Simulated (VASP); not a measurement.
Consider the following.

```yaml
crystal:
  lattice:
    - [0.00000, 3.16554, 3.12975]
    - [3.12697, 0.00000, 3.12975]
    - [3.12697, 3.16554, 0.00000]
  atoms:
    - { symbol: K, position: [0.00000, 0.00000, 0.00000] }
    - { symbol: Cl, position: [0.49079, 0.50921, 0.50921] }
```

Method: PBE GGA, VASP's PBE PAW potentials (set 64) (plane waves; VASP). Numerical set-up: 400 eV cut-off, 7×7×7 Γ-centred mesh, Gaussian smearing of 0.050 eV, potentials K_sv Cl.

### Question
Predict the energy per atom (σ→0), band gap (on the k-mesh) with the smallest direct gap where there is one.

### Answer

```yaml
band gap (on the k-mesh): 5.20 eV
smallest direct gap (on the k-mesh): 5.20 eV
energy per atom (σ→0): -3.399 eV/atom
```

Total energies compare only between runs with the same potentials, cut-off and functional.

The compound is KCl in the rock salt structure. The cell was not relaxed at this level, atoms are displaced from their ideal sites.
